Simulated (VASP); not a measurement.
VASP runs on WS₂ (2H layered) share one base input (PBEsol GGA, plane waves, VASP's PBE PAW potentials (set 64)) and change the settings named in each case.

POSCAR:
```
WS2
1
    1.5750000000    -2.7279800000     0.0000000000
    1.5750000000     2.7279800000     0.0000000000
    0.0000000000     0.0000000000    12.3200000000
W S
2 4
Direct
  0.3333330000   0.6666670000   0.2500000000
  0.6666670000   0.3333330000   0.7500000000
  0.3333330000   0.6666670000   0.8780000000
  0.6666670000   0.3333330000   0.3780000000
  0.6666670000   0.3333330000   0.1220000000
  0.3333330000   0.6666670000   0.6220000000
```

### INCAR
```
# general
SYSTEM   =  WS2
PREC     =  Accurate
ENCUT    =  550   # plane-wave cut-off (eV)
LREAL    =  F
LASPH    =  T

# electronic loop
EDIFF    =  1E-7   # SCF stop (eV)
NELM     =  100
ALGO     =  Normal   # blocked Davidson
LMAXMIX  =  6

# smearing
ISMEAR   =  0
SIGMA    =  0.05

# functional
GGA      =  PS   # PBEsol

# ions
ISIF     =  2   # forces and stress, cell fixed

# output
LWAVE    =  F
LCHARG   =  F
```

**KPOINTS**
```
Automatic mesh
0
Gamma
7 7 2
0 0 0
```

POTCAR, in this order: W_sv S (PBE.64 set). Program: vasp_std.

| change | electronic steps |
|---|---|
| base run | 16 |
| LOPTICS = .TRUE., NBANDS = 27, NEDOS = 601 | 15 |
| LOPTICS = .TRUE., NBANDS = 28, NEDOS = 601 | 16 |
| LOPTICS = .TRUE., NBANDS = 30, NEDOS = 601 | 16 |
| LOPTICS = .TRUE., NBANDS = 34, NEDOS = 601 | 16 |
| LOPTICS = .TRUE., NBANDS = 42, NEDOS = 601 | 16 |
| LOPTICS = .TRUE., NBANDS = 58, NEDOS = 601 | 15 |
| LOPTICS = .TRUE., NBANDS = 90, NEDOS = 601 | 15 |
| LOPTICS = .TRUE., NBANDS = 154, NEDOS = 601 | 14 |

The compound is WS2 in the 2H layered structure. The cell was not relaxed at this level.
